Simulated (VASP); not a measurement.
These are r2SCAN meta-GGA, VASP's PBE PAW potentials (set 64) (plane waves; VASP 6.6.1) values and carry that method's errors.

Input for VASP

INCAR:
```
ALGO = Normal
EDIFF = 1E-6
EDIFFG = -0.02
ENCUT = 400
IBRION = 2
ISIF = 3
ISMEAR = 1
ISPIN = 2
LASPH = .TRUE.
LCHARG = .FALSE.
LMAXMIX = 4
LMIXTAU = .TRUE.
LORBIT = 10
LREAL = .FALSE.
LWAVE = .FALSE.
METAGGA = R2SCAN
NELM = 100
NSW = 60
PREC = Accurate
SIGMA = 0.1
SYSTEM = Mn3Si
```

### KPOINTS
```
Automatic mesh
0
Gamma
9 9 9
0 0 0
```

POSCAR:
```
Mn3Si
1.0
  0.0000000000   2.7777497094   2.7777497094
  2.7777497094   0.0000000000   2.7777497094
  2.7777497094   2.7777497094   0.0000000000
Mn Si
3 1
Cart
  1.3888748547   1.3888748547   1.3888748547
  4.1666245641   4.1666245641   4.1666245641
  2.7777497094   2.7777497094   2.7777497094
  0.0000000000   0.0000000000   0.0000000000
```

POTCAR, in this order: Mn_pv Si (PBE.64 set). Program: vasp_std. The INCAR's line for the spin-polarised start is left out here.

The resulting files:

File OSZICAR:
```
       N       E                     dE             d eps       ncg     rms          rms(c)
DAV:   1     0.434111939316E+03    0.43411E+03   -0.21970E+04  4032   0.175E+03
DAV:   2    -0.358635291748E+02   -0.46998E+03   -0.45641E+03  3936   0.523E+02
DAV:   3    -0.641370345509E+02   -0.28274E+02   -0.26913E+02  4256   0.143E+02
DAV:   4    -0.648396015072E+02   -0.70257E+00   -0.69898E+00  4248   0.227E+01
DAV:   5    -0.648547475401E+02   -0.15146E-01   -0.15143E-01  4388   0.350E+00    0.309E+01
DAV:   6    -0.547293619374E+02    0.10125E+02   -0.79067E+01  4216   0.866E+01    0.143E+01
DAV:   7    -0.543032303660E+02    0.42613E+00   -0.13790E+01  4152   0.408E+01    0.120E+01
DAV:   8    -0.535672743524E+02    0.73596E+00   -0.35693E+00  4408   0.256E+01    0.530E+00
DAV:   9    -0.536120924775E+02   -0.44818E-01   -0.18180E-01  4164   0.365E+00    0.279E+00
DAV:  10    -0.536082393026E+02    0.38532E-02   -0.60564E-02  4152   0.225E+00    0.717E-01
DAV:  11    -0.536126556789E+02   -0.44164E-02   -0.10494E-02  4756   0.789E-01    0.414E-01
DAV:  12    -0.536145063124E+02   -0.18506E-02   -0.37353E-03  4636   0.518E-01    0.380E-01
DAV:  13    -0.536175244005E+02   -0.30181E-02   -0.74418E-03  5360   0.738E-01    0.353E-01
DAV:  14    -0.536205666115E+02   -0.30422E-02   -0.10590E-02  5232   0.897E-01    0.278E-01
DAV:  15    -0.536227514196E+02   -0.21848E-02   -0.40793E-02  4996   0.189E+00    0.127E-01
DAV:  16    -0.536234370985E+02   -0.68568E-03   -0.36177E-03  3984   0.664E-01    0.107E-01
DAV:  17    -0.536235368442E+02   -0.99746E-04   -0.82790E-04  4780   0.309E-01    0.267E-02
DAV:  18    -0.536235443557E+02   -0.75115E-05   -0.16676E-04  5136   0.104E-01    0.946E-03
DAV:  19    -0.536235455575E+02   -0.12017E-05   -0.21042E-05  4076   0.306E-02    0.471E-03
DAV:  20    -0.536235483551E+02   -0.27976E-05   -0.43303E-06  3496   0.239E-02    0.192E-03
DAV:  21    -0.536235485742E+02   -0.21908E-06   -0.27385E-07  2000   0.462E-03
   1 F= -.53623549E+02 E0= -.53623540E+02  d E =-.536235E+02  mag=     2.9994
       N       E                     dE             d eps       ncg     rms          rms(c)
DAV:   1    -0.537675614991E+02   -0.14401E+00   -0.24448E+00  4056   0.187E+01    0.340E+00
DAV:   2    -0.536569867629E+02    0.11057E+00   -0.14261E+00  4152   0.114E+01    0.214E+00
DAV:   3    -0.536811010149E+02   -0.24114E-01   -0.46018E-01  4748   0.925E+00    0.289E+00
DAV:   4    -0.536233055034E+02    0.57796E-01   -0.16852E-01  4708   0.611E+00    0.441E-01
DAV:   5    -0.536225602410E+02    0.74526E-03   -0.65772E-03  3980   0.546E-01    0.266E-01
DAV:   6    -0.536221177305E+02    0.44251E-03   -0.11323E-03  4144   0.205E-01    0.626E-02
DAV:   7    -0.536221222148E+02   -0.44843E-05   -0.98216E-05  4252   0.758E-02    0.354E-02
DAV:   8    -0.536221145690E+02    0.76458E-05   -0.43397E-05  3956   0.660E-02    0.137E-02
DAV:   9    -0.536221222737E+02   -0.77047E-05   -0.19070E-06  2820   0.136E-02    0.431E-03
DAV:  10    -0.536221236770E+02   -0.14033E-05   -0.37286E-07  1988   0.677E-03    0.263E-03
DAV:  11    -0.536221248201E+02   -0.11432E-05   -0.82368E-08  1972   0.300E-03    0.655E-04
DAV:  12    -0.536221250196E+02   -0.19944E-06   -0.27426E-08  1960   0.148E-03
   2 F= -.53622125E+02 E0= -.53622076E+02  d E =0.142355E-02  mag=     2.9997
       N       E                     dE             d eps       ncg     rms          rms(c)
DAV:   1    -0.536788473846E+02   -0.56723E-01   -0.91615E-01  4080   0.114E+01    0.211E+00
DAV:   2    -0.536367130859E+02    0.42134E-01   -0.52694E-01  4168   0.690E+00    0.130E+00
DAV:   3    -0.536469666726E+02   -0.10254E-01   -0.17777E-01  4704   0.568E+00    0.179E+00
DAV:   4    -0.536247592988E+02    0.22207E-01   -0.63306E-02  4704   0.384E+00    0.282E-01
DAV:   5    -0.536245936434E+02    0.16566E-03   -0.28376E-03  3964   0.350E-01    0.166E-01
DAV:   6    -0.536244199920E+02    0.17365E-03   -0.49606E-04  4152   0.154E-01    0.350E-02
DAV:   7    -0.536244168825E+02    0.31095E-05   -0.23831E-05  3876   0.358E-02    0.215E-02
DAV:   8    -0.536244272619E+02   -0.10379E-04   -0.14470E-05  3956   0.366E-02    0.762E-03
DAV:   9    -0.536244252115E+02    0.20504E-05   -0.78247E-07  2064   0.829E-03    0.239E-03
DAV:  10    -0.536244243236E+02    0.88795E-06   -0.12911E-07  1972   0.383E-03
   3 F= -.53624424E+02 E0= -.53624399E+02  d E =-.875749E-03  mag=     2.9996
```

### OUTCAR
```
------------------------ aborting loop because EDIFF is reached ----------------------------------------
  FORCE on cell =-STRESS in cart. coord.  units (eV):
  Direction    XX          YY          ZZ          XY          YZ          ZX
  --------------------------------------------------------------------------------------
  Total       -0.0150884     -0.0150884     -0.0150884      0.0000000     -0.0000000     -0.0000000
  in kB       -0.5611791     -0.5611791     -0.5611791      0.0000000     -0.0000000     -0.0000000
  external PRESSURE =      -0.5611791 kB  Pullay stress =       0.0000000 kB
  volume of cell :       43.08
      direct lattice vectors                 reciprocal lattice vectors
    -0.000000000  2.782321979  2.782321979    -0.179706017  0.179706017  0.179706017
     2.782321979 -0.000000000  2.782321979     0.179706017 -0.179706017  0.179706017
     2.782321979  2.782321979 -0.000000000     0.179706017  0.179706017 -0.179706017
 POSITION                                       TOTAL-FORCE (eV/Angst)
 -----------------------------------------------------------------------------------
      1.39116      1.39116      1.39116         0.000000      0.000000     -0.000000
      4.17348      4.17348      4.17348         0.000000      0.000000      0.000000
      2.78232      2.78232      2.78232        -0.000000     -0.000000     -0.000000
      0.00000      0.00000      0.00000        -0.000000     -0.000000     -0.000000
 -----------------------------------------------------------------------------------
    total drift:                                0.000000      0.000000      0.000000
  FREE ENERGIE OF THE ION-ELECTRON SYSTEM (eV)
  ---------------------------------------------------
  free  energy   TOTEN  =       -53.6244243236 eV

  energy  without entropy=      -53.6243489535  energy(sigma->0) =      -53.62439920

 total charge

# of ion       s       p       d       tot
------------------------------------------
    1        0.390   6.418   5.272  12.080
    2        0.390   6.418   5.272  12.080
    3        0.423   6.404   5.147  11.974
    4        0.714   0.950   0.000   1.664
--------------------------------------------------
tot          1.917  20.191  15.690  37.798

 magnetization (x)

# of ion       s       p       d       tot
------------------------------------------
    1       -0.002  -0.006   0.670   0.662
    2       -0.002  -0.006   0.670   0.662
    3       -0.002   0.002   1.701   1.701
    4        0.009  -0.031   0.000  -0.022
--------------------------------------------------
tot          0.003  -0.041   3.042   3.003

 reached required accuracy - stopping structural energy minimisation
```
(Selected blocks of OUTCAR.)

CONTCAR:
```
Mn3Si
   1.00000000000000
    -0.0000000000000000    2.7823219791998346    2.7823219791998346
     2.7823219791998346   -0.0000000000000000    2.7823219791998346
     2.7823219791998346    2.7823219791998346   -0.0000000000000000
  Mn              Si
     3     1
Direct
     0.2500000000000000    0.2500000000000000    0.2500000000000000
     0.7500000000000000    0.7500000000000000    0.7500000000000000
     0.5000000000000000    0.5000000000000000    0.5000000000000000
     0.0000000000000000    0.0000000000000000    0.0000000000000000
```

File OUTCAR:
```
 val. band max:       11.1751348848   @ k =  -0.3333   0.3333   0.1111

 cond. band min:      11.2019268727   @ k =   0.4444   0.1111   0.0000


 Fermi energy:        11.1902716694

 spin component 1

 k-point     1 :       0.0000    0.0000    0.0000
  band No.  band energies     occupation
      1     -39.5641      1.00000
      2     -39.5641      1.00000
      3     -39.5639      1.00000
      4     -38.7809      1.00000
      5     -38.7809      1.00000
      6     -38.7807      1.00000
      7     -38.6277      1.00000
      8     -38.6277      1.00000
      9     -38.6275      1.00000
     10      -0.7462      1.00000
     11       6.6809      1.00000
     12       6.6810      1.00000
     13       6.6810      1.00000
     14       6.6849      1.00000
     15       6.6850      1.00000
     16       8.7941      1.00000
     17       8.7942      1.00000
     18       8.7943      1.00000
     19      10.9434      1.00133
     20      10.9435      1.00134
     21      11.1628      0.72268
     22      11.1629      0.72225
     23      11.1629      0.72211
     24      12.3589     -0.00000
     25      12.3589     -0.00000
     26      16.1969      0.00000
     27      16.2860      0.00000
     28      16.2860      0.00000

 k-point     2 :       0.1111    0.0000    0.0000
  band No.  band energies     occupation
      1     -39.5673      1.00000
      2     -39.5671      1.00000
      3     -39.5659      1.00000
      4     -38.7762      1.00000
      5     -38.7760      1.00000
      6     -38.7705      1.00000
      7     -38.6391      1.00000
      8     -38.6305      1.00000
      9     -38.6303      1.00000
     10      -0.5610      1.00000
     11       6.3785      1.00000
     12       6.3785      1.00000
     13       6.5105      1.00000
     14       7.1420      1.00000
     15       7.1421      1.00000
     16       8.7404      1.00000
     17       8.7717      1.00000
     18       8.7719      1.00000
...
```

The run has a spin-polarised start. Other spin orders were not tried in this run.

The structure comes from a computed database's Mn3Si entry (Fm-3m); how it stands against other phases isn't given here. This run relaxes it. Symmetry was kept, so distortions that lower it aren't found. The start is the result of an earlier pass.
